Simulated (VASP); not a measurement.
Level of theory: PBE GGA, VASP's PBE PAW potentials (set 64) (plane waves; VASP 6.6.1).

VASP ran on this input.

**KPOINTS**
```
Automatic mesh
0
Gamma
7 7 5
0 0 0
```

### POSCAR
```
Se
1
    1.7827785232    -3.0878629058     0.0000000000
    1.7827785232     3.0878629058    -0.0000000000
    0.0000000000    -0.0000000000     5.1421671415
Se
3
Direct
  1.0000000000   0.2881249062   0.6666670000
  0.7118750938   0.7118750938   1.0000000000
  0.2881249062   1.0000000000   0.3333330000
```

INCAR:
```
IBRION = 2
ISIF = 3   ! ions, shape and volume
SYSTEM = Se
ISMEAR = 0   ! Gaussian
LREAL = .FALSE.
ALGO = Normal   ! blocked Davidson
LMAXMIX = 4   ! l cut-off of mixed one-centre charges
LASPH = .TRUE.   ! aspherical one-centre terms
LCHARG = .FALSE.
NELM = 100   ! most electronic steps
EDIFF = 1E-6   ! SCF stop (eV)
PREC = Accurate
SIGMA = 0.05   ! width (eV)
PSTRESS = 200
EDIFFG = -0.02   ! ionic stop
ENCUT = 500
GGA = PE   ! PBE
NSW = 40   ! most ionic steps
LWAVE = .FALSE.
```

POTCAR, in this order: Se (PBE.64 set). Program: vasp_std.

Output

File OSZICAR:
```
       N       E                     dE             d eps       ncg     rms          rms(c)
DAV:   1     0.853571396317E+02    0.85357E+02   -0.77890E+03   832   0.117E+03
DAV:   2    -0.437598891572E+01   -0.89733E+02   -0.86124E+02  1123   0.188E+02
DAV:   3    -0.947236685518E+01   -0.50964E+01   -0.50554E+01  1052   0.495E+01
DAV:   4    -0.951458140971E+01   -0.42215E-01   -0.42139E-01   877   0.512E+00
DAV:   5    -0.951492933385E+01   -0.34792E-03   -0.34790E-03  1007   0.404E-01    0.928E+00
DAV:   6    -0.949969259603E+01    0.15237E-01   -0.15471E-02   907   0.937E-01    0.564E+00
DAV:   7    -0.949723162778E+01    0.24610E-02   -0.28980E-02   912   0.129E+00    0.134E-01
DAV:   8    -0.949695140977E+01    0.28022E-03   -0.31717E-03   857   0.436E-01    0.883E-02
DAV:   9    -0.949698433839E+01   -0.32929E-04   -0.15785E-04  1027   0.908E-02    0.315E-02
DAV:  10    -0.949699956649E+01   -0.15228E-04   -0.99274E-06   857   0.268E-02    0.539E-03
DAV:  11    -0.949700100850E+01   -0.14420E-05   -0.28108E-06   838   0.133E-02    0.342E-03
DAV:  12    -0.949700075162E+01    0.25687E-06   -0.48700E-07   441   0.559E-03
   1 F= -.24297418E+01 E0= -.24297418E+01  d E =-.242974E+01
```

OUTCAR:
```
------------------------ aborting loop because EDIFF is reached ----------------------------------------
  FORCE on cell =-STRESS in cart. coord.  units (eV):
  Direction    XX          YY          ZZ          XY          YZ          ZX
  --------------------------------------------------------------------------------------
  Total        7.0690891      7.0690887      7.0200886      0.0000000      0.0000000      0.0000000
  in kB      200.0517931    200.0517834    198.6651031      0.0000000      0.0000000      0.0000000
  external PRESSURE =      -0.4104401 kB  Pullay stress =     200.0000000 kB
  volume of cell :       56.62
      direct lattice vectors                 reciprocal lattice vectors
     1.782778523 -3.087862906  0.000000000     0.280461086 -0.161924287  0.000000000
     1.782778523  3.087862906  0.000000000     0.280461086  0.161924287  0.000000000
     0.000000000  0.000000000  5.142167141     0.000000000  0.000000000  0.194470536
 POSITION                                       TOTAL-FORCE (eV/Angst)
 -----------------------------------------------------------------------------------
      0.51366      0.88969      3.42811         0.008885      0.015390     -0.000000
      2.53823      0.00000      0.00000        -0.017770      0.000000     -0.000000
      0.51366     -0.88969      1.71405         0.008885     -0.015390      0.000000
 -----------------------------------------------------------------------------------
    total drift:                               -0.000245     -0.000425      0.000013
  FREE ENERGIE OF THE ION-ELECTRON SYSTEM (eV)
  ---------------------------------------------------
  free  energy   TOTEN  =        -9.4970007516 eV

  energy  without entropy=       -9.4970007516  energy(sigma->0) =       -9.49700075
  enthalpy is  TOTEN    =        -2.4297418458 eV   P V=        7.0672589058

 reached required accuracy - stopping structural energy minimisation
```
(Selected blocks of OUTCAR.)

File OUTCAR:
```
 val. band max:        6.6551747662   @ k =   0.2857   0.2857   0.4000

 cond. band min:       7.2248510015   @ k =  -0.0000   0.4286   0.4000


 Fermi energy:         6.8690681590

 k-point     1 :       0.0000    0.0000    0.0000
  band No.  band energies     occupation
      1     -10.8782      2.00000
      2      -6.1419      2.00000
      3      -6.1419      2.00000
      4       3.4040      2.00000
      5       4.0017      2.00000
      6       4.0018      2.00000
      7       4.8373      2.00000
      8       4.8373      2.00000
      9       5.5285      2.00000
     10       8.4057      0.00000
     11       8.4057      0.00000
     12       9.5609      0.00000
     13      12.8868      0.00000

 k-point     2 :       0.1429    0.0000    0.0000
  band No.  band energies     occupation
      1     -10.6249      2.00000
      2      -6.0922      2.00000
      3      -6.0042      2.00000
      4       1.6199      2.00000
      5       2.7221      2.00000
      6       3.1168      2.00000
      7       5.6377      2.00000
      8       5.8525      2.00000
      9       6.4557      2.00000
     10       7.8087      0.00000
     11       8.0917      0.00000
     12       8.9814      0.00000
     13      12.1264      0.00000

 k-point     3 :       0.2857    0.0000    0.0000
  band No.  band energies     occupation
      1      -9.8966      2.00000
      2      -6.2417      2.00000
      3      -5.6386      2.00000
      4      -0.0166      2.00000
      5       1.2874      2.00000
      6       2.2325      2.00000
      7       4.0755      2.00000
      8       6.0439      2.00000
      9       6.1937      2.00000
     10       7.7092      0.00000
     11       8.1963      0.00000
     12       9.9795      0.00000
     13      10.5550      0.00000

 k-point     4 :       0.4286   -0.0000    0.0000
  band No.  band energies     occupation
      1      -8.8757      2.00000
      2      -7.0128      2.00000
      3      -5.2708      2.00000
...
```

Without a dispersion term in the relaxation, distances and binding between the weakly bound layers, chains or molecules are unreliable, and so is what depends on them.

The compound is Se in the trig structure. It was relaxed first under an external pressure of 20 GPa. Real selenium has already transformed to other, metallic phases at this pressure, so the trigonal cell here is a hypothetical one, held by its symmetry. The band edges are the extremes on the 7×7×5 mesh, which misses zone-boundary points such as H, so the true gap of this cell may be smaller.
